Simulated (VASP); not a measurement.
# From one sheet to two: GeS monolayer, part 2 of 7

What are the lattice, gap and band positions of GeS monolayer, and what does a second sheet change?

VASP 6.6.1, plane waves and PAW; the level of theory is named at each step.

So far. Step 2 (Relaxing the monolayer): The run ended after 15 ionic steps, 0.031 eV below its first step, once forces and stress met EDIFFG = -0.015.

## Step 3: A second relaxation

Level of this step: optB86b-vdW; plane waves and PAW (Ge, S) (VASP).

The plane waves were chosen for the start cell, so the relaxation is repeated from its end.

INCAR

```
SYSTEM = GeS
PREC = Normal
ENCUT = 350
EDIFF = 1E-06
NELM = 120
ISMEAR = 0
SIGMA = 0.03
LREAL = .FALSE.
ALGO = Normal
GGA = MK
AGGAC = 0
LUSE_VDW = .TRUE.
PARAM1 = 0.1234
PARAM2 = 1
LASPH = .TRUE.
NBANDS = 16
LORBIT = 11
LWAVE = .FALSE.
LCHARG = .FALSE.
KPAR = 4
IBRION = 2
NSW = 30
ISIF = 3
EDIFFG = -0.015
POTIM = 0.4
IDIPOL = 3
LDIPOL = .TRUE.
DIPOL = 0.5 0.5 0.5
LATTICE_CONSTRAINTS = .TRUE. .TRUE. .FALSE.
```

POSCAR

```
GeS
1.0
    4.2098792637      0.0000000000      0.0000000000
    0.0000000000      3.7312566878      0.0000000000
    0.0000000000      0.0000000000     22.0000000000
Ge S
2 2
Direct
    0.1124215702      0.0000000000      0.5584081553
    0.6124215702      0.5000000000      0.4415918447
    0.5075784298      0.5000000000      0.5496659840
    0.0075784298      0.0000000000      0.4503340160
```

KPOINTS

```
Automatic mesh
0
Gamma
7 8 1
0 0 0
```

PAW data sets: Ge and S (PBE family, release 64).

Launch:

```console
$ mpirun -np 4 vasp_std
```

Log:

```text
[banner, memory and clock lines left out]
running    4 mpi-ranks, on    1 nodes
 distrk:  each k-point on    1 cores,    4 groups
 distr:  one band on    1 cores,    1 groups

 POSCAR found type information on POSCAR GeS
 POSCAR found :  2 types and       4 ions
 [... a notice as in an earlier step ...]

 [... a notice as in an earlier step ...]

 LDA part: xc-table for (Slater+PW92), standard interpolation
 POSCAR, INCAR and KPOINTS ok, starting setup
 FFT: planning ... GRIDC
 FFT: planning ... GRID_SOFT
 FFT: planning ... GRID
 WAVECAR not read
 entering main loop
       N       E                     dE             d eps       ncg     rms          rms(c)
DAV:   1     0.126764933791E+03    0.12676E+03   -0.50466E+03   640   0.635E+02
DAV:   2     0.623131901907E+01   -0.12053E+03   -0.11389E+03   952   0.137E+02
DAV:   3    -0.125499181547E+02   -0.18781E+02   -0.18630E+02   824   0.647E+01
DAV:   4    -0.131741455175E+02   -0.62423E+00   -0.62054E+00   896   0.139E+01
DAV:   5    -0.131888436292E+02   -0.14698E-01   -0.14690E-01   856   0.210E+00    0.846E+00
DAV:   6    -0.126872033766E+02    0.50164E+00   -0.12456E+00   832   0.543E+00    0.569E+00
DAV:   7    -0.126778195477E+02    0.93838E-02   -0.31837E-01   896   0.282E+00    0.141E+00
DAV:   8    -0.126663988598E+02    0.11421E-01   -0.43718E-02   896   0.108E+00    0.253E-01
DAV:   9    -0.126634788474E+02    0.29200E-02   -0.68532E-03   920   0.464E-01    0.938E-02
DAV:  10    -0.126618166385E+02    0.16622E-02   -0.70203E-04   880   0.121E-01    0.508E-02
DAV:  11    -0.126596926583E+02    0.21240E-02   -0.10292E-03   904   0.126E-01    0.286E-02
DAV:  12    -0.126587584881E+02    0.93417E-03   -0.33411E-04   848   0.904E-02    0.202E-02
DAV:  13    -0.126586293831E+02    0.12910E-03   -0.14169E-04   656   0.874E-02    0.115E-02
DAV:  14    -0.126586397729E+02   -0.10390E-04   -0.12426E-04   672   0.862E-02    0.572E-03
DAV:  15    -0.126587601485E+02   -0.12038E-03   -0.37380E-05   720   0.405E-02    0.255E-03
DAV:  16    -0.126588323249E+02   -0.72176E-04   -0.14310E-05   792   0.192E-02    0.140E-03
DAV:  17    -0.126588866255E+02   -0.54301E-04   -0.62347E-06   760   0.116E-02    0.104E-03
DAV:  18    -0.126589056247E+02   -0.18999E-04   -0.24037E-06   736   0.605E-03    0.307E-04
DAV:  19    -0.126589082112E+02   -0.25865E-05   -0.35372E-07   680   0.271E-03    0.156E-04
DAV:  20    -0.126589082682E+02   -0.56981E-07   -0.18241E-07   504   0.179E-03
   1 F= -.12658908E+02 E0= -.12658908E+02  d E =-.126589E+02
 curvature:   0.00 expect dE= 0.000E+00 dE for cont linesearch  0.000E+00
 trial: gam= 0.00000 g(F)=  0.124E-04 g(S)=  0.180E-04 ort = 0.000E+00 (trialstep = 0.100E+01)
 search vector abs. value=  0.304E-04
 reached required accuracy - stopping structural energy minimisation
```

Run time: 46 s. Hardware: 4 MPI ranks of AMD EPYC 9R45, shared host; peak memory 1.7 GiB.

OUTCAR, selected parts (step 3):

```text
  LATTYP: Found a simple orthorhombic cell.
 ALAT       =     3.7312566878
 B/A-ratio  =     1.1282738273
 C/A-ratio  =     5.8961368356

 Found     20 irreducible k-points:

   ENCUT  =  350.0 eV  25.72 Ry    5.07 a.u.   6.42  5.69 33.56*2*pi/ulx,y,z

   NELECT =      20.0000    total number of electrons

 E-fermi :  -2.7022

 k-point     1 :       0.0000    0.0000    0.0000
  band No.  band energies     occupation
    ...
      6      -6.3641      2.00000
      7      -5.9438      2.00000
      8      -4.5493      2.00000
      9      -4.4826      2.00000
     10      -2.9496      2.00000
     11      -1.2657      0.00000
     12       0.2228      0.00000
     13       0.8335      0.00000
     14       1.0680      0.00000
     15       1.6871      0.00000
    ...

 k-point     2 :       0.1429    0.0000    0.0000
  band No.  band energies     occupation
    ...
      6      -5.9869      2.00000
      7      -5.8298      2.00000
      8      -4.4616      2.00000
      9      -4.0271      2.00000
     10      -3.1905      2.00000
     11      -1.0808      0.00000
     12       0.3788      0.00000
     13       0.3865      0.00000
     14       1.1916      0.00000
     15       1.2288      0.00000
    ...

Total vdW correction in eV:      3.5146529

  Total        0.0342336      0.0263909      0.0081277      0.0000000      0.0000000      0.0000000
  in kB        0.1587143      0.1223536      0.0376816      0.0000000      0.0000000      0.0000000
  external PRESSURE =       0.1062498 kB  Pullay stress =       0.0000000 kB

 POSITION                                       TOTAL-FORCE (eV/Angst)
 -----------------------------------------------------------------------------------
      0.47328      0.00000     12.28498        -0.002455      0.000000     -0.000830
      2.57822      1.86563      9.71502        -0.002455      0.000000      0.000830
      2.13684      1.86563     12.09265         0.002455      0.000000      0.012157
      0.03190      0.00000      9.90735         0.002455      0.000000     -0.012157
 -----------------------------------------------------------------------------------
    total drift:                                0.001934      0.000000     -0.000002

  FREE ENERGIE OF THE ION-ELECTRON SYSTEM (eV)
  ---------------------------------------------------
  free  energy   TOTEN  =       -12.6589082682 eV

  energy  without entropy=      -12.6589082682  energy(sigma->0) =      -12.65890827

Total vdW correction in eV:      3.5146562

 vacuum level on the upper side and lower side of the slab         1.734         1.734

 total charge
# of ion       s       p       d       tot
------------------------------------------
    1        1.330   0.774   0.064   2.169
    2        1.330   0.774   0.064   2.169
    3        1.355   2.337   0.000   3.692
    4        1.355   2.337   0.000   3.692
--------------------------------------------------
tot          5.371   6.223   0.128  11.723

[... 8 parts as in an earlier step ...]

[... 6 further parts left out ...]
```

CONTCAR:

```
GeS
   1.00000000000000
     4.2098792637000004    0.0000000000000000    0.0000000000000000
     0.0000000000000000    3.7312566878000002    0.0000000000000000
     0.0000000000000000    0.0000000000000000   22.0000000000000000
  Ge              S
     2     2
Direct
     0.1124215701999987    0.0000000000000000    0.5584081553000004
     0.6124215701999987    0.5000000000000000    0.4415918446999996
     0.5075784297999988    0.5000000000000000    0.5496659840000007
     0.0075784297999988    0.0000000000000000    0.4503340159999993
```

Little changed from the start: no atom moved by 0.005 Å and no cell edge by 0.1 %.

Numbers from this step:

```yaml
electronic_cycles: 20
```

The start already met the threshold, so nothing moved.

## Step 4: Vacuum level and density of states

A static run writes the electrostatic potential without exchange and correlation (LVHAR), which is flat in the vacuum and gives the level to count from. The dipole correction cancels the field that unlike faces would set up across the vacuum.

INCAR

```
SYSTEM = GeS
PREC = Normal
ENCUT = 350
EDIFF = 1E-06
NELM = 120
ISMEAR = 0
SIGMA = 0.03
LREAL = .FALSE.
ALGO = Fast
GGA = MK
AGGAC = 0
LUSE_VDW = .TRUE.
PARAM1 = 0.1234
PARAM2 = 1
LASPH = .TRUE.
NBANDS = 16
LORBIT = 11
LWAVE = .FALSE.
LCHARG = .TRUE.
IDIPOL = 3
LDIPOL = .TRUE.
DIPOL = 0.5 0.5 0.5
LVHAR = .TRUE.
LVACPOTAV = .TRUE.
NEDOS = 1500
LELF = .TRUE.
```

POSCAR is that of step 3.

KPOINTS is that of step 3.

KPOINTS_OPT

```
Line mode
14
Line-mode
Reciprocal
  0.00000000   0.00000000   0.00000000 GAMMA
 -0.50000000   0.00000000   0.00000000 X

 -0.50000000   0.00000000   0.00000000 X
 -0.50000000  -0.50000000   0.00000000 S

 -0.50000000  -0.50000000   0.00000000 S
  0.00000000  -0.50000000   0.00000000 Y

  0.00000000  -0.50000000   0.00000000 Y
  0.00000000   0.00000000   0.00000000 GAMMA

  0.00000000   0.00000000   0.00000000 GAMMA
 -0.50000000  -0.50000000   0.00000000 S
```

Launch:

```console
$ mpirun -np 4 vasp_std
```

Log:

```text
[banner, memory and clock lines left out]
running    4 mpi-ranks, on    1 nodes
 distrk:  each k-point on    4 cores,    1 groups
 distr:  one band on    1 cores,    4 groups

 POSCAR found type information on POSCAR GeS
 POSCAR found :  2 types and       4 ions
 [... a notice as in an earlier step ...]

 [... a notice as in an earlier step ...]

 LDA part: xc-table for (Slater+PW92), standard interpolation
 POSCAR, INCAR and KPOINTS ok, starting setup
 FFT: planning ... GRIDC
 FFT: planning ... GRID_SOFT
 FFT: planning ... GRID
 WAVECAR not read
 entering main loop
       N       E                     dE             d eps       ncg     rms          rms(c)
DAV:   1     0.126764933790E+03    0.12676E+03   -0.50466E+03   640   0.635E+02
DAV:   2     0.623131901858E+01   -0.12053E+03   -0.11389E+03   952   0.137E+02
DAV:   3    -0.125499181551E+02   -0.18781E+02   -0.18630E+02   824   0.647E+01
DAV:   4    -0.131741455179E+02   -0.62423E+00   -0.62054E+00   896   0.139E+01
DAV:   5    -0.131888436296E+02   -0.14698E-01   -0.14690E-01   856   0.210E+00    0.846E+00
RMM:   6    -0.126886238634E+02    0.50022E+00   -0.88956E-01   654   0.398E+00    0.557E+00
RMM:   7    -0.126865282000E+02    0.20957E-02   -0.37801E-01   711   0.279E+00    0.153E+00
RMM:   8    -0.126653456698E+02    0.21183E-01   -0.55135E-02   725   0.125E+00    0.192E-01
RMM:   9    -0.126631490798E+02    0.21966E-02   -0.44145E-03   817   0.452E-01    0.784E-02
RMM:  10    -0.126604667304E+02    0.26823E-02   -0.35972E-03   821   0.287E-01    0.473E-02
RMM:  11    -0.126595277073E+02    0.93902E-03   -0.13097E-03   848   0.164E-01    0.734E-02
RMM:  12    -0.126584907890E+02    0.10369E-02   -0.80207E-04   831   0.153E-01    0.432E-02
RMM:  13    -0.126585755673E+02   -0.84778E-04   -0.27331E-04   816   0.101E-01    0.177E-02
RMM:  14    -0.126586668945E+02   -0.91327E-04   -0.17587E-04   813   0.917E-02    0.749E-03
RMM:  15    -0.126587549451E+02   -0.88051E-04   -0.28533E-05   767   0.294E-02    0.263E-03
RMM:  16    -0.126588311207E+02   -0.76176E-04   -0.16471E-05   743   0.220E-02    0.167E-03
RMM:  17    -0.126588875963E+02   -0.56476E-04   -0.12597E-05   736   0.146E-02    0.206E-03
RMM:  18    -0.126589056023E+02   -0.18006E-04   -0.41326E-06   699   0.830E-03    0.424E-04
RMM:  19    -0.126589074340E+02   -0.18316E-05   -0.15842E-06   639   0.423E-03    0.200E-04
RMM:  20    -0.126589083316E+02   -0.89759E-06   -0.41442E-07   544   0.276E-03
|                                                                             |
|           W    W    AA    RRRRR   N    N  II  N    N   GGGG   !!!           |
|           W    W   A  A   R    R  NN   N  II  NN   N  G    G  !!!           |
|           W    W  A    A  R    R  N N  N  II  N N  N  G       !!!           |
|           W WW W  AAAAAA  RRRRR   N  N N  II  N  N N  G  GGG   !            |
|           WW  WW  A    A  R   R   N   NN  II  N   NN  G    G                |
|           W    W  A    A  R    R  N    N  II  N    N   GGGG   !!!           |
|                                                                             |
|     Did not find any points to average over, which means that no vacuum     |
|     field-free region was found. Please increase the size of  your cell     |
|     in the dimension of the dipole correction to obtain accurate            |
|     workfunction values.                                                    |
|                                                                             |

   1 F= -.12658908E+02 E0= -.12658908E+02  d E =-.331024E-12
 Start KPOINTS_OPT (optional k-point list driver)
k-point batch [1-20\70]
       N       E                     dE             ncg
DAV:   1    -0.749735861062E+03   -0.52439E+04      640
DAV:   2    -0.286967016309E+04   -0.21199E+04     1048
DAV:   3    -0.320836121256E+04   -0.33869E+03      808
DAV:   4    -0.321993444275E+04   -0.11573E+02      912
DAV:   5    -0.322010695647E+04   -0.17251E+00      808
DAV:   6    -0.322011345085E+04   -0.64944E-02      936
DAV:   7    -0.322011367748E+04   -0.22662E-03      872
DAV:   8    -0.322011369120E+04   -0.13726E-04      824
DAV:   9    -0.322011369185E+04   -0.65177E-06      672
[...]
k-point batch [61-70\70]
       N       E                     dE             ncg
DAV:   1     0.291426578942E+02   -0.44390E+04      320
DAV:   2    -0.120312375024E+04   -0.12323E+04      464
DAV:   3    -0.137873289573E+04   -0.17561E+03      408
DAV:   4    -0.138436903470E+04   -0.56361E+01      480
DAV:   5    -0.138448848037E+04   -0.11945E+00      384
DAV:   6    -0.138449320115E+04   -0.47208E-02      488
DAV:   7    -0.138449345201E+04   -0.25086E-03      432
DAV:   8    -0.138449346750E+04   -0.15490E-04      448
DAV:   9    -0.138449346838E+04   -0.88553E-06      392
```

The job ended after 29 s (4 MPI ranks; peak memory 1 GiB).

Parts of OUTCAR (step 4):

```text
 Found     20 irreducible k-points:

   NELECT =      20.0000    total number of electrons

 E-fermi :  -2.7156

 k-point     1 :       0.0000    0.0000    0.0000
  band No.  band energies     occupation
    ...
      6      -6.3640      2.00000
      7      -5.9438      2.00000
      8      -4.5492      2.00000
      9      -4.4826      2.00000
     10      -2.9496      2.00000
     11      -1.2656      0.00000
     12       0.2229      0.00000
     13       0.8332      0.00000
     14       1.0670      0.00000
     15       1.6871      0.00000
    ...

 k-point     2 :       0.1429    0.0000    0.0000
  band No.  band energies     occupation
    ...
      6      -5.9869      2.00000
      7      -5.8297      2.00000
      8      -4.4616      2.00000
      9      -4.0270      2.00000
     10      -3.1905      2.00000
     11      -1.0808      0.00000
     12       0.3788      0.00000
     13       0.3865      0.00000
     14       1.1904      0.00000
     15       1.2288      0.00000
    ...

Total vdW correction in eV:      3.5146548

  Total        0.0341157      0.0262543      0.0079610      0.0000000      0.0000000      0.0000000
  in kB        0.1581673      0.1217203      0.0369087      0.0000000      0.0000000      0.0000000
  external PRESSURE =       0.1055988 kB  Pullay stress =       0.0000000 kB

 POSITION                                       TOTAL-FORCE (eV/Angst)
 -----------------------------------------------------------------------------------
      0.47328      0.00000     12.28498        -0.002452      0.000000     -0.000816
      2.57822      1.86563      9.71502        -0.002452      0.000000      0.000816
      2.13684      1.86563     12.09265         0.002452      0.000000      0.012085
      0.03190      0.00000      9.90735         0.002452      0.000000     -0.012085
 -----------------------------------------------------------------------------------
    total drift:                                0.001929      0.000000     -0.000002

  FREE ENERGIE OF THE ION-ELECTRON SYSTEM (eV)
  ---------------------------------------------------
  free  energy   TOTEN  =       -12.6589083316 eV

  energy  without entropy=      -12.6589083316  energy(sigma->0) =      -12.65890833

Total vdW correction in eV:      3.5146581

 vacuum level on the upper side and lower side of the slab         2.158         2.158

[... 11 parts as in an earlier step ...]

[... 5 further parts left out ...]
```

Numbers from this step:

* Fermi energy: -2.716 eV
* least gap on mesh and path: 1.510 eV
* least direct gap on mesh and path: 1.684 eV
* vacuum levels: 2.158, 2.158 eV
* ionisation potentials of the upper and lower face: 4.934, 4.934 eV
* electron affinities of the upper and lower face: 3.424, 3.424 eV

The electronic bands at the labelled points (eV, zero at the valence-band top; v1 is the highest filled band, c1 the lowest empty one):

| point | v4 | v3 | v2 | v1 | c1 | c2 | c3 | c4 |
| --- | --- | --- | --- | --- | --- | --- | --- | --- |
| Γ | -3.17 | -1.77 | -1.71 | -0.17 | 1.51 | 3.00 | 3.61 | 3.84 |
| 0.46 of the way | -2.76 | -1.68 | -0.72 | -0.67 | 1.97 | 2.56 | 3.28 | 3.54 |
| X | -2.07 | -2.07 | -0.41 | -0.41 | 2.17 | 2.17 | 3.19 | 3.19 |
| 0.54 of the way | -2.65 | -2.65 | -1.29 | -1.29 | 3.21 | 3.21 | 4.18 | 4.18 |
| S | -3.69 | -3.69 | -1.53 | -1.53 | 3.54 | 3.54 | 4.97 | 4.97 |
| 0.46 of the way | -2.94 | -2.94 | -1.41 | -1.41 | 2.94 | 2.94 | 3.92 | 3.92 |
| Y | -2.20 | -2.20 | -0.96 | -0.96 | 1.87 | 1.87 | 2.55 | 2.55 |
| 0.46 of the way | -2.86 | -1.93 | -0.95 | -0.63 | 2.10 | 2.10 | 3.11 | 3.57 |
| Γ | -3.17 | -1.77 | -1.71 | -0.17 | 1.51 | 3.00 | 3.61 | 3.84 |
| 0.46 of the way | -2.74 | -1.86 | -1.13 | -0.51 | 2.23 | 2.68 | 2.83 | 4.36 |
| S | -3.69 | -3.69 | -1.53 | -1.53 | 3.54 | 3.54 | 4.97 | 4.97 |

Of the projections kept (Ge, S), the largest for each band there; the rest of the weight can lie on other orbitals:

| point | v4 | v3 | v2 | v1 | c1 | c2 | c3 | c4 |
| --- | --- | --- | --- | --- | --- | --- | --- | --- |
| Γ | S 0.73 | S 0.77 | S 0.81 | S 0.73 | Ge 0.91 | Ge 0.75 | Ge 0.71 | Ge 0.73 |
| X | S 0.81 | S 0.81 | S 0.55 | S 0.55 | Ge 0.64 | Ge 0.64 | Ge 0.84 | Ge 0.84 |
| S | S 0.68 | S 0.68 | S 0.61 | S 0.61 | Ge 0.74 | Ge 0.74 | S 0.52 | S 0.52 |
| Y | S 0.85 | S 0.85 | Ge 0.59 | Ge 0.59 | Ge 0.62 | Ge 0.62 | Ge 0.80 | Ge 0.80 |
| Γ | S 0.73 | S 0.77 | S 0.81 | S 0.73 | Ge 0.91 | Ge 0.75 | Ge 0.71 | Ge 0.73 |
| S | S 0.68 | S 0.68 | S 0.61 | S 0.61 | Ge 0.74 | Ge 0.74 | S 0.52 | S 0.52 |

Zero at the Fermi level. Planar average of the electrostatic potential against height:

height (Å), planar average of the electrostatic potential (eV) and a bar from the least value:
```
      0.0        4.9 ##############################
      0.5        4.9 ##############################
      1.0        4.9 ##############################
      1.5        4.9 ##############################
      2.0        4.9 ##############################
      2.5        4.9 ##############################
      3.0        4.9 ##############################
      3.5        4.9 ##############################
      4.0        4.9 ##############################
      4.5        4.9 ##############################
      5.0        4.9 ##############################
      5.5        4.9 ##############################
      6.0        4.9 ##############################
      6.5        4.9 ##############################
      7.0        4.9 ##############################
      7.5        4.8 ##############################
      8.0        4.6 #############################
      8.5        3.7 ############################
      9.0       -0.5 #####################
      9.5       -8.8 ######
     10.0      -12.2 
     10.5       -3.4 ###############
     11.0        1.7 #########################
     11.5       -3.4 ###############
     12.0      -12.2 
     12.5       -8.8 ######
     13.0       -0.5 #####################
     13.5        3.7 ############################
     14.0        4.6 #############################
     14.5        4.8 ##############################
     15.0        4.9 ##############################
     15.5        4.9 ##############################
     16.0        4.9 ##############################
     16.5        4.9 ##############################
     17.0        4.9 ##############################
     17.5        4.9 ##############################
     18.0        4.9 ##############################
     18.5        4.9 ##############################
     19.0        4.9 ##############################
     19.5        4.9 ##############################
     20.0        4.9 ##############################
     20.5        4.9 ##############################
     21.0        4.9 ##############################
     21.5        4.9 ##############################
```

Density of states in the PAW spheres, an atom over height of the layer and energy from the Fermi level.

Ten even steps from '_' (0.00 states/eV) to '@' (0.81 states/eV), each cell a mean:
```
________
________
--++++--
==++++==
--====--
--++++--
..****..
::@@@@::
..====..
::++++::
==%%%%==
::++++::
..::::..
..::::..
________
________
..____..
..____..
........
..____..
**----**
%%::::%%
```
Columns: height of the layer (Å) from 9.7 to 12.3 (not evenly spaced); rows upwards: energy from the Fermi level (eV) from -7.9 to 0.5.

Valence density in the ca plane at fractional y = 0.000, with atoms of Ge and S within 0.2 Å of it. It is the smooth field of the valence electrons, not physical close to the nuclei.

Ten steps, logarithmic in the rise over the least value, from '0' (0.0 e/Å³) to '9' (1.1 e/Å³), each cell a mean:
```
00000000000000000247998998777776531000000000
00000000000000000136799986556665321000000000
00000000000000000124677765444443210000000000
00000000000000000123455543333332100000000000
00000000000000000012334333334332100000000000
00000000000000000012333333344443210000000000
00000000000000000012344444456654310000000000
00000000000000000124566655567776421000000000
00000000000000000135789887776677531000000000
00000000000000000246999998773477632000000000
00000000000000001247992998776677532000000000
```
Columns run along c (16.0 Å, from fractional 0.08 to 0.81 of the cell), rows up along a (4.2 Å). Atoms in or near the plane, at fractional coordinates: Ge at (0.56, 0.11), S at (0.45, 0.01).

(Part 2 of 7 ends here.)

[Lines on the potential files, build, host, timing and source positions are cut from VASP's logs without a mark.]

[Logs are printed without paths, hosts, clocks, repeated set-up lines and the standing remarks that a program may print on its own settings, such as how far it seeks lower states.]

[Hosts, paths, dates, database ids (printed as entryN), source tags and the programs' standing remarks are cut or masked in the printed files.]

[Runs that stopped without an error message from VASP are left out.]

[In band tables of VASP the shares of atoms and orbitals are scaled to a sum of 1 inside the atoms' spheres.]
